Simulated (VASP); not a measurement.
# ZrSeS (P2_13) in VASP: single point with r2SCAN

Aim: the single point of ZrSeS with r2SCAN.

Program: VASP 6.6.1. These are calculated values, not measurements. Logs are shortened: lines on timing, memory, paths and dates and some standing lists are left out, and cuts for length are marked.

**1. The cell of the first run**

The structure is cubic, space group P2_13 (No. 198). The conventional cell has a = 6.517 Å, b = 6.517 Å, c = 6.517 Å, α = 90.00°, β = 90.00°, γ = 90.00°. Zr (site symmetry 3) has 3 S at 2.49 Å and 4 Se at 2.78 to 2.98 Å within 3.3 Å. Within 3.7 Å of Se (site symmetry 3) lie 4 Zr at 2.78 to 2.98 Å and 6 S at 3.29 to 3.36 Å. Within 3.4 Å of S (site symmetry 3) lie 3 Zr at 2.49 Å and 6 Se at 3.29 to 3.36 Å.

**2. Single point, r2SCAN**

The input, POSCAR:

```
ZrSeS
1.0
    6.5170589947      0.0000000000      0.0000000000
    0.0000000000      6.5170589947      0.0000000000
    0.0000000000      0.0000000000      6.5170589947
Zr Se S
4 4 4
Direct
   -0.0511359410     -0.0511359410     -0.0511359410
    0.5511359410      0.0511359410      0.4488640590
    0.4488640590      0.5511359410      0.0511359410
    0.0511359410      0.4488640590      0.5511359410
    0.7026325256      0.7026325256      0.7026325256
    0.7973674744      0.2973674744      0.2026325256
    0.2026325256      0.7973674744      0.2973674744
    0.2973674744      0.2026325256      0.7973674744
    0.3032252745      0.3032252745      0.3032252745
    0.1967747255      0.6967747255      0.8032252745
    0.8032252745      0.1967747255      0.6967747255
    0.6967747255      0.8032252745      0.1967747255
```

The input, INCAR.step1:

```
  PREC = Accurate
  ENCUT = 520
  ISMEAR = 0
  SIGMA = 0.1
  LREAL = F
  LASPH = T
  NELM = 100
  NBANDS = 60
  GGA = PE
  ALGO = Normal
  EDIFF = 1E-4
  LWAVE = T
  LCHARG = F
```

The input, INCAR.step2:

```
  PREC = Accurate
  ENCUT = 520
  EDIFF = 1E-6
  ISMEAR = 0
  SIGMA = 0.1
  LREAL = F
  LASPH = T
  NELM = 100
  ALGO = Normal
  ISIF = 2
  LWAVE = F
  LCHARG = T
  METAGGA = R2SCAN
  LMIXTAU = T
  LELF = T
  LVHAR = T
  NBANDS = 60
  ISTART = 1
```

The input, KPOINTS:

```
regular mesh
0
Gamma
  4 4 4
```

Potentials or basis: VASP PAW PBE potentials, release 64 (Zr_sv, Se, S).

Launch:

```
$ cat potpaw_PBE.64/Zr_sv/POTCAR potpaw_PBE.64/Se/POTCAR potpaw_PBE.64/S/POTCAR > POTCAR
$ cp INCAR.step1 INCAR
$ mpirun -np 1 vasp_std > vasp.out
$ cp INCAR.step2 INCAR
$ mpirun -np 1 vasp_std > vasp.out
```

OUTCAR:

```text
PREC = Accurate
   ENCUT = 520
   EDIFF = 1E-6
   ISMEAR = 0
   LREAL = F
   LASPH = T
   NELM = 100
   ISIF = 2
   METAGGA = R2SCAN
   ISTART = 1

 ion  position               nearest neighbor table
   1  0.949  0.949  0.949-  10 2.49  11 2.49  12 2.49   5 2.78   8 2.98   6 2.98   7 2.98
   2  0.551  0.051  0.449-   9 2.49  11 2.49  12 2.49   6 2.78   7 2.98   5 2.98   8 2.98
   3  0.449  0.551  0.051-   9 2.49  10 2.49  12 2.49   7 2.78   8 2.98   6 2.98   5 2.98
   4  0.051  0.449  0.551-   9 2.49  10 2.49  11 2.49   8 2.78   5 2.98   7 2.98   6 2.98
   5  0.703  0.703  0.703-   1 2.78   2 2.98   4 2.98   3 2.98
   6  0.797  0.297  0.203-   2 2.78   1 2.98   3 2.98   4 2.98
   7  0.203  0.797  0.297-   3 2.78   2 2.98   4 2.98   1 2.98
   8  0.297  0.203  0.797-   4 2.78   3 2.98   1 2.98   2 2.98
   9  0.303  0.303  0.303-   2 2.49   3 2.49   4 2.49
  10  0.197  0.697  0.803-   1 2.49   3 2.49   4 2.49
  11  0.803  0.197  0.697-   1 2.49   2 2.49   4 2.49
  12  0.697  0.803  0.197-   1 2.49   2 2.49   3 2.49

  LATTYP: Found a simple cubic cell.
 ALAT       =     6.5170589947

  Lattice vectors:

 A1 = (   6.5170589947,   0.0000000000,   0.0000000000)
 A2 = (   0.0000000000,   6.5170589947,   0.0000000000)
 A3 = (   0.0000000000,   0.0000000000,   6.5170589947)

Analysis of symmetry for initial positions (statically):
=====================================================================
 Subroutine PRICEL returns:
 Original cell was already a primitive cell.

 Routine SETGRP: Setting up the symmetry group for a
 simple cubic supercell.

 Subroutine GETGRP returns: Found 12 space group operations
 (whereof  3 operations were pure point group operations)
 out of a pool of 48 trial point group operations.

The static configuration has the point symmetry C_3 .
 The point group associated with its full space group is T   .

Analysis of symmetry for dynamics (positions and initial velocities):
=====================================================================
 Subroutine PRICEL returns:
 Original cell was already a primitive cell.

 Routine SETGRP: Setting up the symmetry group for a
 simple cubic supercell.

 Subroutine GETGRP returns: Found 12 space group operations
 (whereof  3 operations were pure point group operations)
 out of a pool of 48 trial point group operations.

The dynamic configuration has the point symmetry C_3 .
 The point group associated with its full space group is T   .

 Subroutine INISYM returns: Found 12 space group operations
 (whereof  3 operations are pure point group operations),
 and found     1 'primitive' translations

----------------------------------------------------------------------------------------

                                     Primitive cell

  volume of cell :     276.7929

  direct lattice vectors                    reciprocal lattice vectors
     6.517058995  0.000000000  0.000000000     0.153443448  0.000000000  0.000000000
     0.000000000  6.517058995  0.000000000     0.000000000  0.153443448  0.000000000
     0.000000000  0.000000000  6.517058995     0.000000000  0.000000000  0.153443448

  length of vectors
     6.517058995  6.517058995  6.517058995     0.153443448  0.153443448  0.153443448

  position of ions in fractional coordinates (direct lattice)
     0.948864059  0.948864059  0.948864059
     0.551135941  0.051135941  0.448864059
     0.448864059  0.551135941  0.051135941
     0.051135941  0.448864059  0.551135941
     0.702632526  0.702632526  0.702632526
     0.797367474  0.297367474  0.202632526
     0.202632526  0.797367474  0.297367474
     0.297367474  0.202632526  0.797367474
     0.303225275  0.303225275  0.303225275
     0.196774725  0.696774725  0.803225275
     0.803225275  0.196774725  0.696774725
     0.696774725  0.803225275  0.196774725

  ion indices of the primitive-cell ions
   primitive index   ion index
                 1           1
                 2           2
                 3           3
                 4           4
                 5           5
                 6           6
                 7           7
                 8           8
                 9           9
                10          10
                11          11
                12          12

----------------------------------------------------------------------------------------

 KPOINTS: regular mesh

Automatic generation of k-mesh.
 Grid dimensions read from file:
 generate k-points for:    4    4    4

 Generating k-lattice:

  Cartesian coordinates                     Fractional coordinates (reciprocal lattice)
     0.038360862  0.000000000  0.000000000     0.250000000  0.000000000  0.000000000
     0.000000000  0.038360862  0.000000000     0.000000000  0.250000000  0.000000000
     0.000000000  0.000000000  0.038360862     0.000000000  0.000000000  0.250000000

  Length of vectors
     0.038360862  0.038360862  0.038360862

  Shift w.r.t. Gamma in fractional coordinates (k-lattice)
     0.000000000  0.000000000  0.000000000

 Subroutine IBZKPT returns following result:
 ===========================================

 Found     11 irreducible k-points:

 Following reciprocal coordinates:
            Coordinates               Weight
  0.000000  0.000000  0.000000      1.000000
  0.250000  0.000000  0.000000      6.000000
  0.500000  0.000000  0.000000      3.000000
  0.250000  0.250000  0.000000     12.000000
  0.500000  0.250000  0.000000      6.000000
 -0.250000  0.500000  0.000000      6.000000
  0.500000  0.500000  0.000000      3.000000
  0.250000  0.250000  0.250000      8.000000
  0.500000  0.250000  0.250000     12.000000
  0.500000  0.500000  0.250000      6.000000
  0.500000  0.500000  0.500000      1.000000
   k-points           NKPTS =     11   k-points in BZ     NKDIM =     11   number of bands    NBANDS=     60
   number of dos      NEDOS =    301   number of ions     NIONS =     12
   total plane-waves  NPLWV = 110592
   dimension x,y,z NGX =    48 NGY =   48 NGZ =   48
   dimension x,y,z NGXF=    96 NGYF=   96 NGZF=   96
   ions per type =               4   4   4
   NGX,Y,Z   is equivalent  to a cutoff of  12.24, 12.24, 12.24 a.u.
   NGXF,Y,Z  is equivalent  to a cutoff of  24.49, 24.49, 24.49 a.u.
 SYSTEM =  unknown system
   PREC   = accura    normal or accurate (medium, high low for compatibility)
   ISTART =      1    job   : 0-new  1-cont  2-samecut
   ICHARG =      0    charge: 1-file 2-atom 10-const
   ISPIN  =      1    spin polarized calculation?
   LNONCOLLINEAR =      F non collinear calculations
   LSORBIT =      F    spin-orbit coupling
   LASPH  =      T    aspherical Exc in radial PAW
   ENCUT  =  520.0 eV  38.22 Ry    6.18 a.u.  12.12 12.12 12.12*2*pi/ulx,y,z
   NELM   =    100;   NELMIN=  2; NELMDL=  0     # of ELM steps
   EDIFF  = 0.1E-05   stopping-criterion for ELM
   LREAL  =      F    real-space projection
   EDIFFG = 0.1E-04   stopping-criterion for IOM
   NSW    =      0    number of steps for IOM
   IBRION =     -1    ionic relax: 0-MD 1-quasi-New 2-CG
   NFREE  =      0    steps in history (QN), initial steepest desc. (CG)
   ISIF   =      2    stress and relaxation
   ISYM   =      2    0-nonsym 1-usesym 2-fastsym
   POTIM  = 0.5000    time-step for ionic-motion
   TEBEG  =    0.0;   TEEND  =   0.0 temperature during run
   PSTRESS=    0.0 pullay stress
   NELECT =      96.0000    total number of electrons
   NUPDOWN=      -1.0000    fix difference up-down
   EMIN   =  10.00;   EMAX   =-10.00  energy-range for DOS
   EFERMI =   0.00;   METHOD = LEGACY
   ISMEAR =     0;   SIGMA  =   0.10  broadening in eV -4-tet -1-fermi 0-gaus
   EFERMI_NEDOS =   21; number of points for ismear=-14 and -15
   IALGO  =     38    algorithm
   IMIX   =      4    mixing-type and parameters
     AMIX     =   0.40;   BMIX     =  1.00
     AMIX_MAG =   1.60;   BMIX_MAG =  1.00
  volume/ion in A,a.u.               =      23.07       155.66
  Fermi-wavevector in a.u.,A,eV,Ry     =   1.150218  2.173597 18.000535  1.323002
  Thomas-Fermi vector in A             =   2.286883
   LORBIT       =      0    0 simple, 1 ext, 2 COOP (PROOUT), +10 PAW based schemes
   METAGGA = R2SCAN    functional components
   LHFCALC =     F    Hartree Fock is set to
   AEXX    =    0.0000 exact exchange contribution
   IVDW    =     0    specifies the selected vdW correction
   LEPSILON=     F    determine dielectric tensor
   LRPA    =     F    only Hartree local field effects (RPA)
 non-spin polarized calculation
 Gauss-broadening in eV      SIGMA  =   0.10
  energy-cutoff  :      520.00
  volume of cell :      276.79
 maximum number of plane-waves:      7568
   NGX = 25   NGY = 25   NGZ = 25

 number of electron      95.9999984 magnetization

 Free energy of the ion-electron system (eV)
  ---------------------------------------------------
  ext. energy  EPLUGINS =         0.00000000
  ---------------------------------------------------
  free energy    TOTEN  =      -198.39633847 eV

  energy without entropy =     -198.39633847  energy(sigma->0) =     -198.39633847

 E-fermi :   5.4307     XC(G=0): -10.3469

 val. band max:        4.9502970449   @ k =   0.0000   0.0000   0.0000
 cond. band min:       6.4176356668   @ k =   0.0000   0.0000   0.0000
 fundamental gap:      1.4673386219
 Fermi energy:         5.4306587853

 k-point     1 :       0.0000    0.0000    0.0000
  band No.  band energies     occupation
      1     -46.0548      2.00000
      2     -46.0510      2.00000
      3     -46.0510      2.00000
      4     -46.0510      2.00000
      5     -23.4334      2.00000
      6     -23.4334      2.00000
[... 52 lines left out ...]
     59       8.3027      0.00000
     60       8.3029      0.00000

 k-point     2 :       0.2500    0.0000    0.0000
  band No.  band energies     occupation
      1     -46.0544      2.00000
      2     -46.0520      2.00000
      3     -46.0509      2.00000
      4     -46.0506      2.00000
      5     -23.4388      2.00000
      6     -23.4346      2.00000
[... 564 lines left out ...]
      4     -46.0520      2.00000
      5     -23.4267      2.00000
      6     -23.4267      2.00000
[... 52 lines left out ...]
     59       8.0877      0.00000
     60       8.0877      0.00000

------------------------ aborting loop because EDIFF is reached ----------------------------------------

  FORCE on cell =-STRESS in cart. coord.  units (eV):
  Direction    XX          YY          ZZ          XY          YZ          ZX
  --------------------------------------------------------------------------------------
  -------------------------------------------------------------------------------------
  Total        0.0156314      0.0156314      0.0156314     -0.0000000      0.0000000      0.0000000
  in kB        0.0904804      0.0904804      0.0904804     -0.0000000      0.0000000      0.0000000
  external PRESSURE =       0.0904804 kB  Pullay stress =       0.0000000 kB

 VOLUME and BASIS-vectors are now :
 -----------------------------------------------------------------------------
  energy-cutoff  :      520.00
  volume of cell :      276.79
      direct lattice vectors                 reciprocal lattice vectors
     6.517058995  0.000000000  0.000000000     0.153443448  0.000000000  0.000000000
     0.000000000  6.517058995  0.000000000     0.000000000  0.153443448  0.000000000
     0.000000000  0.000000000  6.517058995     0.000000000  0.000000000  0.153443448

 POSITION                                       TOTAL-FORCE (eV/Angst)
 -----------------------------------------------------------------------------------
      6.18380      6.18380      6.18380         0.000995      0.000995      0.000995
      3.59179      0.33326      2.92527        -0.000995     -0.000995      0.000995
      2.92527      3.59179      0.33326         0.000995     -0.000995     -0.000995
      0.33326      2.92527      3.59179        -0.000995      0.000995     -0.000995
      4.57910      4.57910      4.57910        -0.002644     -0.002644     -0.002644
      5.19649      1.93796      1.32057         0.002644      0.002644     -0.002644
      1.32057      5.19649      1.93796        -0.002644      0.002644      0.002644
      1.93796      1.32057      5.19649         0.002644     -0.002644      0.002644
      1.97614      1.97614      1.97614        -0.000773     -0.000773     -0.000773
      1.28239      4.54092      5.23467         0.000773      0.000773     -0.000773
      5.23467      1.28239      4.54092        -0.000773      0.000773      0.000773
      4.54092      5.23467      1.28239         0.000773     -0.000773      0.000773
 -----------------------------------------------------------------------------------
    total drift:                                0.000000      0.000000      0.000000

  FREE ENERGIE OF THE ION-ELECTRON SYSTEM (eV)
  ---------------------------------------------------
  free  energy   TOTEN  =      -198.3963384670 eV

  energy  without entropy=     -198.3963384670  energy(sigma->0) =     -198.39633847
```

Wall time 7.9 min (1 thread of Intel Xeon Platinum 8259CL at 2.50GHz (Skylake/Cascade Lake), shared host); peak memory 0.45 GiB.

What came out:

```yaml
Free_energy: -198.3963 eV
Pressure: 0.0 GPa
Largest_force: 0.005 eV/Å
Band_gap_on_the_k_mesh: 1.47 eV
```

Forces on the atoms (eV/Å):
```
Zr   0.001  0.001  0.001
Zr  -0.001 -0.001  0.001
Zr   0.001 -0.001 -0.001
Zr  -0.001  0.001 -0.001
Se  -0.003 -0.003 -0.003
Se   0.003  0.003 -0.003
Se  -0.003  0.003  0.003
Se   0.003 -0.003  0.003
S   -0.001 -0.001 -0.001
S    0.001  0.001 -0.001
S   -0.001  0.001  0.001
S    0.001 -0.001  0.001
```

Caveat: the PAW data sets were made with another functional, which shifts forces and pressure a little.
